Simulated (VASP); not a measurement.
A convergence study with VASP on MgO (rock salt): a few settings are varied, all else stays as given below, so the limit is that of these other settings. The cell's lengths are 1 % over those of the tabulated start and one atom is moved, so it is off equilibrium.

```xyz
2
Lattice="0.0000 2.1261 2.1261 2.1261 0.0000 2.1261 2.1261 2.1261 0.0000" Properties=species:S:1:pos:R:3 pbc="T T T"
Mg     0.0000     0.0000     0.0000
O      2.1867     2.1261     2.1261
```

Calculation: PBE GGA, VASP's PBE PAW potentials (set 64) (plane waves; VASP). The last row used: 900 eV cut-off, 9×9×9 Γ-centred mesh, Gaussian smearing of 0.050 eV, potentials Mg O_h.

Gaps are read on the run's mesh, which can miss a band edge. Energies of different potentials or hybrids have different zeros.

```tsv
setting	E (eV/atom)	pressure (GPa)	gap on the mesh (eV)	plane waves
ENCUT = 300, POTCAR Mg O	-6.0360	-38.37	4.519	259
ENCUT = 400, POTCAR Mg O	-5.9616	-5.30	4.463	361
ENCUT = 520, POTCAR Mg O	-5.9514	-0.23	4.454	534
ENCUT = 700, POTCAR Mg O	-5.9547	-0.51	4.458	869
ENCUT = 900, POTCAR Mg O	-5.9553	-0.19	4.458	1243
ENCUT = 300, POTCAR Mg_pv O	-5.7886	-123.31	4.496	259
ENCUT = 400, POTCAR Mg_pv O	(withheld)	(withheld)	(withheld)	361
ENCUT = 520, POTCAR Mg_pv O	-5.9296	0.78	4.460	534
ENCUT = 700, POTCAR Mg_pv O	-5.9337	0.27	4.463	869
ENCUT = 900, POTCAR Mg_pv O	-5.9344	0.96	4.464	1243
ENCUT = 300, POTCAR Mg_sv O	-6.1729	-300.94	5.154	259
ENCUT = 400, POTCAR Mg_sv O	-5.9551	-51.55	4.585	361
ENCUT = 700, POTCAR Mg_sv O	-5.9420	-0.12	4.474	869
ENCUT = 900, POTCAR Mg_sv O	-5.9373	0.80	4.468	1243
ENCUT = 300, POTCAR Mg O_s	-5.9519	-1.60	4.460	259
ENCUT = 400, POTCAR Mg O_s	-5.9501	-0.33	4.455	361
ENCUT = 520, POTCAR Mg O_s	-5.9533	-0.32	4.460	534
ENCUT = 700, POTCAR Mg O_s	-5.9539	-0.13	4.460	869
ENCUT = 900, POTCAR Mg O_s	-5.9542	-0.12	4.460	1243
ENCUT = 300, POTCAR Mg O_h	-5.2456	-207.34	2.812	259
ENCUT = 400, POTCAR Mg O_h	(withheld)	(withheld)	(withheld)	361
ENCUT = 520, POTCAR Mg O_h	-5.8369	-58.86	4.301	534
ENCUT = 700, POTCAR Mg O_h	-5.9454	-10.83	4.451	869
ENCUT = 900, POTCAR Mg O_h	-5.9553	-0.69	4.457	1243
```

Q: Some entries are withheld; supply them.

A: 
- ENCUT = 400, POTCAR Mg O_h, E (eV/atom): -5.4472
- ENCUT = 400, POTCAR Mg O_h, pressure (GPa): -136.66
- ENCUT = 400, POTCAR Mg O_h, gap on the mesh (eV): 3.682
- ENCUT = 400, POTCAR Mg_pv O, E (eV/atom): -5.9342
- ENCUT = 400, POTCAR Mg_pv O, pressure (GPa): -9.91
- ENCUT = 400, POTCAR Mg_pv O, gap on the mesh (eV): 4.466

Left out are rungs that failed or repeat a setting and relaxations that didn't move; long series are thinned to 24 rows.

The compound is MgO in the rock salt structure. The cell was not relaxed at this level, it is distorted from the ideal structure.
